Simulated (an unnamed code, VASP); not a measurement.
# Cross-check of PbSe2 between VASP and the unnamed code

Wanted: the spread between two codes on one cell, functional and k mesh. The cell is taken from a series of runs on this material, whose earlier steps may have relaxed, scaled, displaced or heated it; both programs get it as it stands.

Calculated with the unnamed code; plane waves, with VASP 6.6.1 beside it; LDA.

**1. Set-up**

The cell holds 3 atoms: 1 Pb and 2 Se. Its edges and angles: a = 3.772 Å, b = 3.772 Å, c = 30.460 Å, α = 90.0°, β = 90.0°, γ = 120.0°. It derives from PbSe2. Vacuum lies along c.

As a file:

```xyz
3
Lattice="3.7718 0.0000 0.0000 -1.8859 3.2665 0.0000 0.0000 0.0000 30.4600" Properties=species:S:1:pos:R:3
Pb    0.0000    2.1777   10.0000
Se    1.8859    1.0888   11.8050
Se    1.8859    1.0888    8.1950
```

**2. VASP: zone-centre phonons, LDA**

Second derivatives magnify differences that forces hide, and they need a tight electronic threshold.

Lines of VASP's logs that name or quote its potential files are left out.

File INCAR:

```
SYSTEM = PbSe2
PREC = Accurate
ENCUT = 500
EDIFF = 1E-08
NELM = 120
ISMEAR = 1
SIGMA = 0.2
LREAL = .FALSE.
ALGO = Normal
GGA = PW92
NBANDS = 19
LORBIT = 11
LWAVE = .FALSE.
LCHARG = .FALSE.
ISIF = 2
IBRION = 8
LASPH = .TRUE.
GGA_COMPAT = .FALSE.
NELMDL = -8
KPAR = 2
```

File POSCAR:

```
PbSe2
1.0
    3.7718299125      0.0000000000      0.0000000000
   -1.8859149562      3.2665005229      0.0000000000
    0.0000000000      0.0000000000     30.4600000000
Pb Se
1 2
Direct
    0.3333333333      0.6666666667      0.3282994091
    0.6666666666      0.3333333334      0.3875571504
    0.6666666666      0.3333333334      0.2690416679
```

File KPOINTS:

```
Automatic mesh
0
Gamma
12 12 1
0 0 0
```

PAW data sets: Pb_d and Se (LDA family, release 64).

On the command line:

```console
$ mpirun -np 2 vasp_std
```

Numbers of over 12 decimals in the logs are rounded to 6 here.

Log:

```text
[banner, memory and clock lines left out]
running    2 mpi-ranks, on    1 nodes
 distrk:  each k-point on    1 cores,    2 groups
 distr:  one band on    1 cores,    1 groups

 POSCAR found type information on POSCAR PbSe
 POSCAR found :  2 types and       3 ions
|                                                                             |
|               ----> ADVICE to this user running VASP <----                  |
|                                                                             |
|     You enforced a specific xc type in the INCAR file but a different       |
|     [... a line on the potential file left out ...]
|     I HOPE YOU KNOW WHAT YOU ARE DOING!                                     |
|                                                                             |

 LDA part: xc-table for (Slater(with rela. corr.)+PW92), standard interpolation
 POSCAR, INCAR and KPOINTS ok, starting setup
 FFT: planning ... GRIDC
 FFT: planning ... GRID_SOFT
 FFT: planning ... GRID
 WAVECAR not read
 entering main loop
       N       E                     dE             d eps       ncg     rms          rms(c)
DAV:   1     0.222633205175E+03    0.22263E+03   -0.93792E+03   794   0.961E+02
DAV:   2     0.132238500449E+02   -0.20941E+03   -0.20493E+03   976   0.256E+02
DAV:   3    -0.111550016889E+02   -0.24379E+02   -0.24202E+02   894   0.103E+02
DAV:   4    -0.120578544723E+02   -0.90285E+00   -0.90143E+00  1029   0.284E+01
DAV:   5    -0.120751469571E+02   -0.17292E-01   -0.17291E-01  1023   0.362E+00
DAV:   6    -0.120754827606E+02   -0.33580E-03   -0.33580E-03  1022   0.434E-01
DAV:   7    -0.120754970033E+02   -0.14243E-04   -0.14243E-04  1072   0.686E-02
DAV:   8    -0.120754970795E+02   -0.76159E-07   -0.76173E-07  1006   0.498E-03    0.382E+00
DAV:   9    -0.118104655919E+02    0.26503E+00   -0.59274E-01  1052   0.928E+00    0.236E+00
DAV:  10    -0.117821032803E+02    0.28362E-01   -0.16464E-01   880   0.269E+00    0.495E-01
DAV:  11    -0.117799374264E+02    0.21659E-02   -0.15780E-02   988   0.132E+00    0.196E-01
DAV:  12    -0.117798379235E+02    0.99503E-04   -0.13853E-03   790   0.243E-01    0.668E-02
DAV:  13    -0.117798398114E+02   -0.18879E-05   -0.19706E-04  1066   0.118E-01    0.353E-02
DAV:  14    -0.117798691484E+02   -0.29337E-04   -0.51166E-05   882   0.509E-02    0.122E-02
[...]
DAV:  22    -0.117799258913E+02   -0.11049E-05   -0.12720E-08   720   0.456E-04    0.170E-04
DAV:  23    -0.117799264773E+02   -0.58600E-06   -0.99881E-09   765   0.452E-04    0.238E-04
DAV:  24    -0.117799267112E+02   -0.23394E-06   -0.81803E-10   772   0.186E-04    0.778E-05
DAV:  25    -0.117799267982E+02   -0.86963E-07    0.83867E-10   753   0.114E-04    0.770E-05
DAV:  26    -0.117799268989E+02   -0.10070E-06    0.37622E-10   664   0.989E-05    0.163E-05
DAV:  27    -0.117799269233E+02   -0.24415E-07    0.12840E-09   716   0.714E-05    0.358E-05
DAV:  28    -0.117799269368E+02   -0.13551E-07    0.13421E-09   673   0.347E-05    0.122E-05
DAV:  29    -0.117799269421E+02   -0.52191E-08    0.14131E-09   610   0.213E-05
   1 F= -.11779927E+02 E0= -.11784233E+02  d E =0.129176E-01
 Linear response reoptimize wavefunctions to high precision
DAV:   1    -0.117799269431E+02   -0.10823E-08    0.14356E-09   696   0.121E-05
DAV:   2    -0.117799269432E+02   -0.34561E-10    0.14472E-09   487   0.493E-06
DAV:   3    -0.117799269432E+02   -0.36380E-10    0.14543E-09   457   0.268E-06
 Linear response DOF=           4
 Linear response progress:
  Degree of freedom:   1/  4
       N       E                     dE             d eps       ncg     rms          rms(c)
RMM:   1    -0.323841607747E+00   -0.32384E+00   -0.10260E-01  3894   0.547E+00
RMM:   2    -0.326068758253E+00   -0.22272E-02   -0.16293E-02  4309   0.115E+00    0.484E-02
RMM:   3    -0.326164866902E+00   -0.96109E-04   -0.19155E-03  4874   0.326E-01    0.273E-02
RMM:   4    -0.325869664712E+00    0.29520E-03   -0.19701E-04  4818   0.118E-01    0.714E-03
RMM:   5    -0.325842791832E+00    0.26873E-04   -0.27567E-05  5047   0.395E-02    0.297E-03
RMM:   6    -0.325846327110E+00   -0.35353E-05   -0.60716E-06  4990   0.191E-02    0.994E-04
RMM:   7    -0.325856706502E+00   -0.10379E-04   -0.78073E-07  5029   0.683E-03    0.370E-04
RMM:   8    -0.325856666213E+00    0.40290E-07   -0.32840E-07  5045   0.337E-03    0.519E-05
RMM:   9    -0.325856770574E+00   -0.10436E-06   -0.58594E-08  5269   0.160E-03    0.268E-05
RMM:  10    -0.325857219987E+00   -0.44941E-06    0.18841E-09  5299   0.799E-04    0.113E-05
RMM:  11    -0.325857123943E+00    0.96044E-07   -0.43173E-08  5403   0.440E-04    0.420E-06
RMM:  12    -0.325857154169E+00   -0.30227E-07   -0.41574E-08  5353   0.230E-04    0.232E-06
RMM:  13    -0.325857159161E+00   -0.49916E-08   -0.20655E-08  5335   0.124E-04    0.127E-06
 first order change of Fermi-energy   0.16229E-04
 force on displaced ion       1 direction 1 :  -4.071   0.000   0.000
 Linear response progress:
  Degree of freedom:   2/  4
       N       E                     dE             d eps       ncg     rms          rms(c)
RMM:   1    -0.375795488120E+00   -0.37580E+00   -0.93482E-02  1030   0.545E+00
RMM:   2    -0.376835176393E+00   -0.10397E-02   -0.18068E-02  1123   0.114E+00    0.101E-01
RMM:   3    -0.376572701220E+00    0.26248E-03   -0.18368E-03  1224   0.342E-01    0.579E-02
RMM:   4    -0.376242705012E+00    0.33000E-03   -0.41277E-04  1229   0.135E-01    0.357E-02
RMM:   5    -0.376149945371E+00    0.92760E-04   -0.11136E-04  1307   0.506E-02    0.121E-02
RMM:   6    -0.376143556195E+00    0.63892E-05   -0.35115E-05  1288   0.204E-02    0.531E-03
RMM:   7    -0.376181446061E+00   -0.37890E-04   -0.13971E-05  1255   0.142E-02    0.101E-03
RMM:   8    -0.376185646168E+00   -0.42001E-05   -0.24680E-06  1330   0.603E-03    0.872E-04
RMM:   9    -0.376184646851E+00    0.99932E-06   -0.27230E-06  1330   0.278E-03    0.345E-04
RMM:  10    -0.376185488654E+00   -0.84180E-06   -0.14849E-06  1317   0.142E-03    0.152E-04
RMM:  11    -0.376185489468E+00   -0.81450E-09   -0.71901E-07  1347   0.859E-04    0.717E-05
RMM:  12    -0.376185397175E+00    0.92294E-07   -0.59998E-07  1346   0.524E-04    0.942E-05
RMM:  13    -0.376185038640E+00    0.35854E-06   -0.22167E-07  1362   0.279E-04    0.161E-05
RMM:  14    -0.376184992605E+00    0.46035E-07   -0.13219E-07  1386   0.182E-04    0.232E-05
RMM:  15    -0.376185109025E+00   -0.11642E-06   -0.59056E-08  1393   0.113E-04    0.764E-06
RMM:  16    -0.376185101785E+00    0.72403E-08   -0.36953E-08  1412   0.773E-05    0.578E-06
 first order change of Fermi-energy   0.55178E-04
 force on displaced ion       1 direction 3 :   0.000   0.000  -6.745
 Linear response progress:
  Degree of freedom:   3/  4
       N       E                     dE             d eps       ncg     rms          rms(c)
RMM:   1    -0.779624175442E-01   -0.77962E-01    0.50984E-02  6369   0.140E+00
RMM:   2    -0.774353662373E-01    0.52705E-03   -0.12795E-03  4461   0.428E-01    0.874E-02
RMM:   3    -0.777989478272E-01   -0.36358E-03   -0.58390E-04  5114   0.168E-01    0.374E-02
RMM:   4    -0.779766320748E-01   -0.17768E-03   -0.76397E-05  4914   0.559E-02    0.109E-02
RMM:   5    -0.780327748483E-01   -0.56143E-04   -0.16862E-05  5404   0.282E-02    0.389E-03
RMM:   6    -0.780269631400E-01    0.58117E-05   -0.26224E-06  5182   0.107E-02    0.972E-04
RMM:   7    -0.780295609852E-01   -0.25978E-05   -0.33244E-07  5520   0.356E-03    0.635E-04
RMM:   8    -0.780309740683E-01   -0.14131E-05   -0.10722E-07  5338   0.126E-03    0.327E-04
RMM:   9    -0.780319132954E-01   -0.93923E-06    0.26888E-08  5051   0.640E-04    0.465E-05
RMM:  10    -0.780316962515E-01    0.21704E-06   -0.58305E-08  5655   0.280E-04    0.230E-05
RMM:  11    -0.780316710282E-01    0.25223E-07    0.65463E-09  5227   0.121E-04    0.798E-06
RMM:  12    -0.780317024192E-01   -0.31391E-07   -0.13361E-08  5645   0.471E-05    0.365E-06
RMM:  13    -0.780317242315E-01   -0.21812E-07   -0.18085E-09  4877   0.204E-05    0.849E-07
RMM:  14    -0.780317261932E-01   -0.19617E-08    0.39057E-09  4609   0.105E-05    0.361E-07
 first order change of Fermi-energy  -0.42322E-04
 force on displaced ion       2 direction 1 :  -0.493   0.002  -0.000
 Linear response progress:
  Degree of freedom:   4/  4
       N       E                     dE             d eps       ncg     rms          rms(c)
RMM:   1    -0.117004938634E+00   -0.11700E+00    0.64342E-02  1541   0.161E+00
RMM:   2    -0.115432713943E+00    0.15722E-02   -0.80601E-04  1229   0.435E-01    0.972E-02
RMM:   3    -0.115716699755E+00   -0.28399E-03   -0.75493E-04  1296   0.183E-01    0.475E-02
RMM:   4    -0.115788615212E+00   -0.71915E-04   -0.15725E-04  1324   0.698E-02    0.380E-02
RMM:   5    -0.115747051690E+00    0.41564E-04   -0.45617E-05  1354   0.398E-02    0.144E-02
RMM:   6    -0.115750176902E+00   -0.31252E-05   -0.11084E-05  1318   0.197E-02    0.385E-03
RMM:   7    -0.115740628682E+00    0.95482E-05   -0.16598E-06  1361   0.756E-03    0.142E-03
RMM:   8    -0.115738821662E+00    0.18070E-05   -0.40572E-08  1265   0.190E-03    0.501E-04
RMM:   9    -0.115741216635E+00   -0.23950E-05   -0.63038E-08  1273   0.114E-03    0.192E-04
RMM:  10    -0.115742198431E+00   -0.98180E-06   -0.52778E-08  1248   0.693E-04    0.149E-04
RMM:  11    -0.115742758336E+00   -0.55990E-06   -0.10734E-07  1245   0.642E-04    0.694E-05
RMM:  12    -0.115743327744E+00   -0.56941E-06   -0.17331E-07  1296   0.358E-04    0.320E-05
RMM:  13    -0.115743509965E+00   -0.18222E-06   -0.10469E-07  1380   0.203E-04    0.217E-05
RMM:  14    -0.115743494406E+00    0.15559E-07    0.11271E-07  1272   0.141E-04    0.158E-05
RMM:  15    -0.115743535369E+00   -0.40963E-07   -0.30620E-08  1378   0.891E-05    0.602E-06
RMM:  16    -0.115743549484E+00   -0.14115E-07    0.52302E-08  1381   0.591E-05    0.327E-06
RMM:  17    -0.115743549538E+00   -0.53762E-10    0.64405E-08  1383   0.257E-05    0.226E-06
 first order change of Fermi-energy   0.21954E+00
 force on displaced ion       2 direction 3 :  -0.000   0.000  -5.793
 Linear response finished
```

Hardware: 2 MPI ranks of Intel Xeon Platinum 8259CL at 2.50GHz (Skylake/Cascade Lake), shared host.

From OUTCAR (step 2):

```text
ion  position               nearest neighbor table
   1  0.333  0.667  0.328-   3 2.83   3 2.83   3 2.83   2 2.83   2 2.83   2 2.83
   2  0.667  0.333  0.388-   1 2.83   1 2.83   1 2.83
   3  0.667  0.333  0.269-   1 2.83   1 2.83   1 2.83

  LATTYP: Found a hexagonal cell.
 ALAT       =     3.7718299125
 C/A-ratio  =     8.0756557710

 Subroutine GETGRP returns: Found 12 space group operations
 (whereof  6 operations were pure point group operations)

The static configuration has the point symmetry C_3v.
 The point group associated with its full space group is D_3h.

 Found     19 irreducible k-points:

   k-points           NKPTS =     19   k-points in BZ     NKDIM =     19   number of bands    NBANDS=     19

   dimension x,y,z NGX =    28 NGY =   28 NGZ =  224
   dimension x,y,z NGXF=    56 NGYF=   56 NGZF=  448

   ENCUT  =  500.0 eV  36.75 Ry    6.06 a.u.   6.88  6.88 55.54*2*pi/ulx,y,z

   NELECT =      26.0000    total number of electrons

 k-points in reciprocal lattice and weights: Automatic mesh
   0.00000000  0.00000000  0.00000000       0.007
   0.08333333  0.00000000  0.00000000       0.042
   0.16666667  0.00000000  0.00000000       0.042
   0.25000000  0.00000000  0.00000000       0.042
   0.33333333  0.00000000  0.00000000       0.042
   0.41666667  0.00000000  0.00000000       0.042
   0.50000000  0.00000000  0.00000000       0.021
   0.08333333  0.08333333  0.00000000       0.042
   0.16666667  0.08333333  0.00000000       0.083
[...]
0.33333333  0.25000000  0.00000000       0.083
   0.33333333  0.33333333  0.00000000       0.014

 average (electrostatic) potential at core
       1-100.9952       2 -67.7775       3 -67.7775

  Total        0.0468549      0.0468549     -0.0032376      0.0000000      0.0000000      0.0000000
  in kB        0.2000328      0.2000328     -0.0138220      0.0000000      0.0000000      0.0000000
  external PRESSURE =       0.1287478 kB  Pullay stress =       0.0000000 kB

  energy-cutoff  :      500.00
  volume of cell :      375.29
      direct lattice vectors                 reciprocal lattice vectors
     3.771829912  0.000000000  0.000000000     0.265123302  0.153069010  0.000000000
    -1.885914956  3.266500523  0.000000000     0.000000000  0.306138019  0.000000000
     0.000000000  0.000000000 30.460000000     0.000000000  0.000000000  0.032829941

 POSITION                                       TOTAL-FORCE (eV/Angst)
 -----------------------------------------------------------------------------------
     -0.00000      2.17767     10.00000        -0.000000      0.000000      0.000000
      1.88591      1.08883     11.80499         0.000000      0.000000      0.003791
      1.88591      1.08883      8.19501         0.000000      0.000000     -0.003791
 -----------------------------------------------------------------------------------
    total drift:                                0.000001     -0.000000      0.000036

 Eigenvectors and eigenvalues of the dynamical matrix
 ----------------------------------------------------

   1 f  =    5.040816 THz    31.672382 2PiTHz  168.143526 cm-1    20.847131 meV
             X         Y         Z           dx          dy          dz
     -0.000000  2.177667 10.000000    -0.000000   -0.000000   -0.000000
      1.885915  1.088834 11.804991     0.000000    0.000000   -0.707107
      1.885915  1.088834  8.195009     0.000000    0.000000    0.707107

   2 f  =    4.290629 THz    26.958816 2PiTHz  143.119973 cm-1    17.744607 meV
             X         Y         Z           dx          dy          dz
     -0.000000  2.177667 10.000000    -0.000000   -0.000000    0.657381
      1.885915  1.088834 11.804991     0.000000    0.000000   -0.532846
      1.885915  1.088834  8.195009     0.000000    0.000000   -0.532846

   3 f  =    3.327386 THz    20.906582 2PiTHz  110.989647 cm-1    13.760956 meV
             X         Y         Z           dx          dy          dz
     -0.000000  2.177667 10.000000     0.632577    0.183292   -0.000000
      1.885915  1.088834 11.804991    -0.511073   -0.148085   -0.000000
      1.885915  1.088834  8.195009    -0.511073   -0.148085   -0.000000

   4 f  =    3.327386 THz    20.906582 2PiTHz  110.989647 cm-1    13.760956 meV
             X         Y         Z           dx          dy          dz
     -0.000000  2.177667 10.000000     0.183292   -0.632577   -0.000000
      1.885915  1.088834 11.804991    -0.148085    0.511073    0.000000
      1.885915  1.088834  8.195009    -0.148085    0.511073    0.000000

   5 f/i=    0.001582 THz     0.009938 2PiTHz    0.052762 cm-1     0.006542 meV
             X         Y         Z           dx          dy          dz
     -0.000000  2.177667 10.000000    -0.000000    0.000000   -0.753558
      1.885915  1.088834 11.804991    -0.000000    0.000000   -0.464839
      1.885915  1.088834  8.195009    -0.000000    0.000000   -0.464839

   6 f/i=    0.004146 THz     0.026048 2PiTHz    0.138284 cm-1     0.017145 meV
             X         Y         Z           dx          dy          dz
     -0.000000  2.177667 10.000000     0.427702   -0.619129   -0.000000
      1.885915  1.088834 11.804991     0.264693   -0.383161   -0.000000
      1.885915  1.088834  8.195009     0.264693   -0.383161   -0.000000

   7 f/i=    0.004146 THz     0.026048 2PiTHz    0.138284 cm-1     0.017145 meV
             X         Y         Z           dx          dy          dz
     -0.000000  2.177667 10.000000    -0.619129   -0.427702    0.000000
      1.885915  1.088834 11.804991    -0.383161   -0.264693    0.000000
      1.885915  1.088834  8.195009    -0.383161   -0.264693    0.000000

   8 f/i=    1.794129 THz    11.272844 2PiTHz   59.845694 cm-1     7.419917 meV
             X         Y         Z           dx          dy          dz
     -0.000000  2.177667 10.000000     0.000000    0.000000    0.000000
      1.885915  1.088834 11.804991    -0.196788    0.679172    0.000000
      1.885915  1.088834  8.195009     0.196788   -0.679172    0.000000

   9 f/i=    1.794129 THz    11.272844 2PiTHz   59.845694 cm-1     7.419917 meV
             X         Y         Z           dx          dy          dz
     -0.000000  2.177667 10.000000     0.000000    0.000000   -0.000000
      1.885915  1.088834 11.804991     0.679172    0.196788    0.000000
      1.885915  1.088834  8.195009    -0.679172   -0.196788   -0.000000

 ELASTIC MODULI CONTR FROM IONIC RELAXATION (kBar)
 Direction    XX          YY          ZZ          XY          YZ          ZX
 --------------------------------------------------------------------------------
 XX         -28.5202    -12.5986    -68.5444     -0.0000     -0.0000     -0.0000
 YY         -12.5986    -28.5202    -68.5444     -0.0000      0.0000      0.0000
 ZZ         -68.5444    -68.5444   -228.5247     -0.0000      0.0000      0.0000
 XY          -0.0000     -0.0000     -0.0000     -7.9608      0.0000      0.0000
 YZ          -0.0000      0.0000      0.0000      0.0000     -0.0000     -0.0000
 ZX          -0.0000      0.0000      0.0000      0.0000      0.0000     -0.0000
 --------------------------------------------------------------------------------
```

Energies printed during the response cycles are not total energies of the cell.

[end of part 1 of 2]

[Lines on the potential files, build, host, timing and source positions are cut from VASP's logs without a mark.]

[Logs are printed without paths, hosts, clocks, repeated set-up lines and the standing remarks that a program may print on its own settings, such as how far it seeks lower states.]

[Hosts, paths, dates, database ids (printed as entryN), source tags and the programs' standing remarks are cut or masked in the printed files.]

[VASP runs that did not converge can be left out without a line of their own.]
